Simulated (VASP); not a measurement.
# GeTe2Pb (P4/mmm) in VASP: single point with r2SCAN

Aim: the single point of GeTe2Pb with r2SCAN.

Program: VASP 6.6.1. These are calculated values, not measurements. Logs are shortened: lines on timing, memory, paths and dates and some standing lists are left out, and cuts for length are marked.

## 1. The structure

It takes space group P4/mmm (No. 123, tetragonal). Conventional cell: a = 4.449 Å, b = 4.449 Å, c = 6.301 Å, α = 90.00°, β = 90.00°, γ = 90.00°. Ge (site symmetry 4/mmm) has 6 Te at 3.15 Å as nearest neighbours. Around Te (site symmetry 4/mmm) lie 4 Pb at 3.15 Å and 2 Ge at 3.15 Å. Te (site symmetry 4/mmm) has 4 Ge at 3.15 Å and 2 Pb at 3.15 Å as nearest neighbours. Pb (site symmetry 4/mmm) is surrounded by 6 Te at 3.15 Å.

The cell was built by a generator and needn't be a form met in nature.

## 2. Single point, r2SCAN

File POSCAR:

```
GeTe2Pb
1.0
    4.4487436871      0.0000000000      0.0000000000
    0.0000000000      4.4487436871      0.0000000000
    0.0000000000      0.0000000000      6.3009295471
Ge Te Pb
1 2 1
Direct
    0.0000000000      0.0000000000      0.0000000000
    0.0000000000      0.0000000000      0.5000000000
    0.5000000000      0.5000000000      0.0000000000
    0.5000000000      0.5000000000      0.5000000000
```

File INCAR.step1:

```
  ALGO = Normal
  EDIFF = 1E-4
  ENCUT = 520
  GGA = PE
  ISMEAR = -1
  LASPH = True
  LCHARG = False
  LREAL = False
  LWAVE = True
  NBANDS = 28
  NELM = 100
  PREC = Accurate
  SIGMA = 0.02
```

File INCAR.step2:

```
  ALGO = Normal
  EDIFF = 1E-6
  ENCUT = 520
  ISIF = 2
  ISMEAR = -1
  ISTART = 1
  LASPH = True
  LCHARG = True
  LELF = True
  LMIXTAU = True
  LREAL = False
  LVHAR = True
  LWAVE = False
  METAGGA = R2SCAN
  NBANDS = 28
  NELM = 100
  PREC = Accurate
  SIGMA = 0.02
```

File KPOINTS:

```
k-points
0
Gamma
  6 6 4
```

Potentials or basis: VASP PAW PBE potentials, release 64 (Ge_d, Te, Pb_d).

The run is started by

```bash
cat potpaw_PBE.64/Ge_d/POTCAR potpaw_PBE.64/Te/POTCAR potpaw_PBE.64/Pb_d/POTCAR > POTCAR
cp INCAR.step1 INCAR
mpirun -np 1 vasp_std > vasp.out
cp INCAR.step2 INCAR
mpirun -np 1 vasp_std > vasp.out
```

OUTCAR:

```text
EDIFF = 1E-6
   ENCUT = 520
   ISIF = 2
   ISMEAR = -1
   ISTART = 1
   LASPH = True
   LREAL = False
   METAGGA = R2SCAN
   NELM = 100
   PREC = Accurate

 ion  position               nearest neighbor table
   1  0.000  0.000  0.000-   3 3.15   3 3.15   3 3.15   3 3.15   2 3.15   2 3.15
   2  0.000  0.000  0.500-   4 3.15   4 3.15   4 3.15   4 3.15   1 3.15   1 3.15
   3  0.500  0.500  0.000-   1 3.15   1 3.15   1 3.15   1 3.15   4 3.15   4 3.15
   4  0.500  0.500  0.500-   2 3.15   2 3.15   2 3.15   2 3.15   3 3.15   3 3.15

  LATTYP: Found a simple tetragonal cell.
 ALAT       =     4.4487436871
 C/A-ratio  =     1.4163390814

  Lattice vectors:

 A1 = (   4.4487436871,   0.0000000000,   0.0000000000)
 A2 = (   0.0000000000,   4.4487436871,   0.0000000000)
 A3 = (   0.0000000000,   0.0000000000,   6.3009295471)

Analysis of symmetry for initial positions (statically):
=====================================================================
 Subroutine PRICEL returns:
 Original cell was already a primitive cell.

 Routine SETGRP: Setting up the symmetry group for a
 simple tetragonal supercell.

 Subroutine GETGRP returns: Found 16 space group operations
 (whereof 16 operations were pure point group operations)
 out of a pool of 16 trial point group operations.

The static configuration has the point symmetry D_4h.

Analysis of symmetry for dynamics (positions and initial velocities):
=====================================================================
 Subroutine PRICEL returns:
 Original cell was already a primitive cell.

 Routine SETGRP: Setting up the symmetry group for a
 simple tetragonal supercell.

 Subroutine GETGRP returns: Found 16 space group operations
 (whereof 16 operations were pure point group operations)
 out of a pool of 16 trial point group operations.

The dynamic configuration has the point symmetry D_4h.

 Subroutine INISYM returns: Found 16 space group operations
 (whereof 16 operations are pure point group operations),
 and found     1 'primitive' translations

----------------------------------------------------------------------------------------

                                     Primitive cell

  volume of cell :     124.7037

  direct lattice vectors                    reciprocal lattice vectors
     4.448743687  0.000000000  0.000000000     0.224782561  0.000000000  0.000000000
     0.000000000  4.448743687  0.000000000     0.000000000  0.224782561  0.000000000
     0.000000000  0.000000000  6.300929547     0.000000000  0.000000000  0.158706742

  length of vectors
     4.448743687  4.448743687  6.300929547     0.224782561  0.224782561  0.158706742

  position of ions in fractional coordinates (direct lattice)
     0.000000000  0.000000000  0.000000000
     0.000000000  0.000000000  0.500000000
     0.500000000  0.500000000  0.000000000
     0.500000000  0.500000000  0.500000000

  ion indices of the primitive-cell ions
   primitive index   ion index
                 1           1
                 2           2
                 3           3
                 4           4

----------------------------------------------------------------------------------------

 KPOINTS: k-points

Automatic generation of k-mesh.
 Grid dimensions read from file:
 generate k-points for:    6    6    4

 Generating k-lattice:

  Cartesian coordinates                     Fractional coordinates (reciprocal lattice)
     0.037463760  0.000000000  0.000000000     0.166666667  0.000000000  0.000000000
     0.000000000  0.037463760  0.000000000     0.000000000  0.166666667  0.000000000
     0.000000000  0.000000000  0.039676686     0.000000000  0.000000000  0.250000000

  Length of vectors
     0.037463760  0.037463760  0.039676686

  Shift w.r.t. Gamma in fractional coordinates (k-lattice)
     0.000000000  0.000000000  0.000000000

 Subroutine IBZKPT returns following result:
 ===========================================

 Found     30 irreducible k-points:

 Following reciprocal coordinates:
            Coordinates               Weight
  0.000000  0.000000  0.000000      1.000000
  0.166667  0.000000  0.000000      4.000000
  0.333333  0.000000  0.000000      4.000000
  0.500000  0.000000  0.000000      2.000000
  0.166667  0.166667  0.000000      4.000000
  0.333333  0.166667  0.000000      8.000000
[... 16 lines left out ...]
  0.333333  0.000000  0.500000      4.000000
  0.500000  0.000000  0.500000      2.000000
 [... further k-points ...]
   k-points           NKPTS =     30   k-points in BZ     NKDIM =     30   number of bands    NBANDS=     28
   number of dos      NEDOS =    301   number of ions     NIONS =      4
   total plane-waves  NPLWV =  62208
   dimension x,y,z NGX =    36 NGY =   36 NGZ =   48
   dimension x,y,z NGXF=    72 NGYF=   72 NGZF=   96
   ions per type =               1   2   1
   NGX,Y,Z   is equivalent  to a cutoff of  13.45, 13.45, 12.66 a.u.
   NGXF,Y,Z  is equivalent  to a cutoff of  26.91, 26.91, 25.33 a.u.
 SYSTEM =  unknown system
   PREC   = accura    normal or accurate (medium, high low for compatibility)
   ISTART =      1    job   : 0-new  1-cont  2-samecut
   ICHARG =      0    charge: 1-file 2-atom 10-const
   ISPIN  =      1    spin polarized calculation?
   LNONCOLLINEAR =      F non collinear calculations
   LSORBIT =      F    spin-orbit coupling
   LASPH  =      T    aspherical Exc in radial PAW
   ENCUT  =  520.0 eV  38.22 Ry    6.18 a.u.   8.27  8.27 11.72*2*pi/ulx,y,z
   NELM   =    100;   NELMIN=  2; NELMDL=  0     # of ELM steps
   EDIFF  = 0.1E-05   stopping-criterion for ELM
   LREAL  =      F    real-space projection
   EDIFFG = 0.1E-04   stopping-criterion for IOM
   NSW    =      0    number of steps for IOM
   IBRION =     -1    ionic relax: 0-MD 1-quasi-New 2-CG
   NFREE  =      0    steps in history (QN), initial steepest desc. (CG)
   ISIF   =      2    stress and relaxation
   ISYM   =      2    0-nonsym 1-usesym 2-fastsym
   POTIM  = 0.5000    time-step for ionic-motion
   TEBEG  =    0.0;   TEEND  =   0.0 temperature during run
   PSTRESS=    0.0 pullay stress
   NELECT =      40.0000    total number of electrons
   NUPDOWN=      -1.0000    fix difference up-down
   EMIN   =  10.00;   EMAX   =-10.00  energy-range for DOS
   EFERMI =   0.00;   METHOD = LEGACY
   ISMEAR =    -1;   SIGMA  =   0.02  broadening in eV -4-tet -1-fermi 0-gaus
   EFERMI_NEDOS =   21; number of points for ismear=-14 and -15
   IALGO  =     38    algorithm
   IMIX   =      4    mixing-type and parameters
     AMIX     =   0.40;   BMIX     =  1.00
     AMIX_MAG =   1.60;   BMIX_MAG =  1.00
  volume/ion in A,a.u.               =      31.18       210.39
  Fermi-wavevector in a.u.,A,eV,Ry     =   1.120646  2.117713 17.086836  1.255847
  Thomas-Fermi vector in A             =   2.257294
   LORBIT       =      0    0 simple, 1 ext, 2 COOP (PROOUT), +10 PAW based schemes
   METAGGA = R2SCAN    functional components
   LHFCALC =     F    Hartree Fock is set to
   AEXX    =    0.0000 exact exchange contribution
   IVDW    =     0    specifies the selected vdW correction
   LEPSILON=     F    determine dielectric tensor
   LRPA    =     F    only Hartree local field effects (RPA)
 non-spin polarized calculation
  energy-cutoff  :      520.00
  volume of cell :      124.70
 maximum number of plane-waves:      3400
 NGX is ok and might be reduce to    36
   NGX = 17   NGY = 17   NGZ = 23

 number of electron      40.0000001 magnetization

 Free energy of the ion-electron system (eV)
  ---------------------------------------------------
  ext. energy  EPLUGINS =         0.00000000
  ---------------------------------------------------
  free energy    TOTEN  =      -121.68674056 eV

  energy without entropy =     -121.68671779  energy(sigma->0) =     -121.68672918

 E-fermi :   5.7219     XC(G=0):  -9.9775

 val. band max:        5.6048186026   @ k =   0.5000   0.0000   0.5000
 cond. band min:       5.8455515355   @ k =   0.5000   0.0000   0.5000
 fundamental gap:      0.2407329329
 Fermi energy:         5.7219316850

 k-point     1 :       0.0000    0.0000    0.0000
  band No.  band energies     occupation
      1     -20.3717      2.00000
      2     -20.3699      2.00000
      3     -20.3671      2.00000
      4     -20.3662      2.00000
      5     -20.3662      2.00000
      6     -12.0678      2.00000
[... 20 lines left out ...]
     27      11.4548      0.00000
     28      11.4566      0.00000

 k-point     2 :       0.1667    0.0000    0.0000
  band No.  band energies     occupation
      1     -20.3715      2.00000
      2     -20.3702      2.00000
      3     -20.3669      2.00000
      4     -20.3663      2.00000
      5     -20.3662      2.00000
      6     -12.0620      2.00000
[... 20 lines left out ...]
     27      11.1470      0.00000
     28      11.6385      0.00000

 k-point     3 :       0.3333    0.0000    0.0000
  band No.  band energies     occupation
      1     -20.3712      2.00000
      2     -20.3707      2.00000
      3     -20.3665      2.00000
      4     -20.3663      2.00000
      5     -20.3662      2.00000
      6     -12.0515      2.00000
[... 20 lines left out ...]
     27      11.7689      0.00000
     28      11.8525      0.00000

 k-point     4 :       0.5000    0.0000    0.0000
  band No.  band energies     occupation
      1     -20.3711      2.00000
      2     -20.3709      2.00000
      3     -20.3666      2.00000
      4     -20.3662      2.00000
      5     -20.3661      2.00000
      6     -12.0470      2.00000
[... 20 lines left out ...]
     27      12.2219      0.00000
     28      12.7101      0.00000

 k-point     5 :       0.1667    0.1667    0.0000
  band No.  band energies     occupation
      1     -20.3713      2.00000
      2     -20.3704      2.00000
      3     -20.3666      2.00000
      4     -20.3663      2.00000
      5     -20.3663      2.00000
      6     -12.0566      2.00000
[... 20 lines left out ...]
     27      11.5985      0.00000
     28      11.8941      0.00000

 k-point     6 :       0.3333    0.1667    0.0000
  band No.  band energies     occupation
      1     -20.3710      2.00000
      2     -20.3710      2.00000
      3     -20.3665      2.00000
      4     -20.3663      2.00000
      5     -20.3661      2.00000
      6     -12.0475      2.00000
[... 463 lines left out ...]
      5     -20.3662      2.00000
      6     -12.0585      2.00000
[... 20 lines left out ...]
     27      10.5167      0.00000
     28      10.5167      0.00000

 k-point    22 :       0.1667    0.0000    0.5000
  band No.  band energies     occupation
      1     -20.3715      2.00000
      2     -20.3702      2.00000
      3     -20.3669      2.00000
      4     -20.3663      2.00000
      5     -20.3662      2.00000
      6     -12.0525      2.00000
[... 20 lines left out ...]
     27      10.3093      0.00000
     28      10.6969      0.00000

 k-point    23 :       0.3333    0.0000    0.5000
  band No.  band energies     occupation
      1     -20.3712      2.00000
      2     -20.3707      2.00000
      3     -20.3665      2.00000
      4     -20.3663      2.00000
      5     -20.3662      2.00000
      6     -12.0421      2.00000
[... 20 lines left out ...]
     27      12.2898      0.00000
     28      12.6251      0.00000

 k-point    24 :       0.5000    0.0000    0.5000
  band No.  band energies     occupation
      1     -20.3711      2.00000
      2     -20.3710      2.00000
      3     -20.3666      2.00000
      4     -20.3662      2.00000
      5     -20.3661      2.00000
      6     -12.0377      2.00000
[... 20 lines left out ...]
     27      14.5195      0.00000
     28      14.7048      0.00000

 [... further k-points ...]
[... 5 lines left out ...]
  --------------------------------------------------------------------------------------
  -------------------------------------------------------------------------------------
  Total       -0.0267739     -0.0267739     -0.0278144      0.0000000      0.0000000     -0.0000000
  in kB       -0.3439871     -0.3439871     -0.3573565      0.0000000      0.0000000     -0.0000000
  external PRESSURE =      -0.3484435 kB  Pullay stress =       0.0000000 kB

 VOLUME and BASIS-vectors are now :
 -----------------------------------------------------------------------------
  energy-cutoff  :      520.00
  volume of cell :      124.70
      direct lattice vectors                 reciprocal lattice vectors
     4.448743687  0.000000000  0.000000000     0.224782561  0.000000000  0.000000000
     0.000000000  4.448743687  0.000000000     0.000000000  0.224782561  0.000000000
     0.000000000  0.000000000  6.300929547     0.000000000  0.000000000  0.158706742

 POSITION                                       TOTAL-FORCE (eV/Angst)
 -----------------------------------------------------------------------------------
      0.00000      0.00000      0.00000         0.000000      0.000000      0.000000
      0.00000      0.00000      3.15046         0.000000      0.000000      0.000000
      2.22437      2.22437      0.00000         0.000000      0.000000      0.000000
      2.22437      2.22437      3.15046         0.000000      0.000000      0.000000
 -----------------------------------------------------------------------------------
    total drift:                                0.000000      0.000000      0.000000

  FREE ENERGIE OF THE ION-ELECTRON SYSTEM (eV)
  ---------------------------------------------------
  free  energy   TOTEN  =      -121.6867405582 eV

  energy  without entropy=     -121.6867177948  energy(sigma->0) =     -121.68672918
```

It took 3.4 min on 1 thread of Intel Xeon Platinum 8488C (Sapphire Rapids), shared host; peak memory 0.32 GiB.

What came out:

```
Free energy            : -121.6867 eV
Pressure               : 0.0 GPa
Band gap on the k mesh : 0.24 eV, direct
```

Caveat: the PAW data sets were made with another functional, which shifts forces and pressure a little; spin-orbit coupling is left out, which as a rule narrows the gap of such compounds by several tenths of an eV.
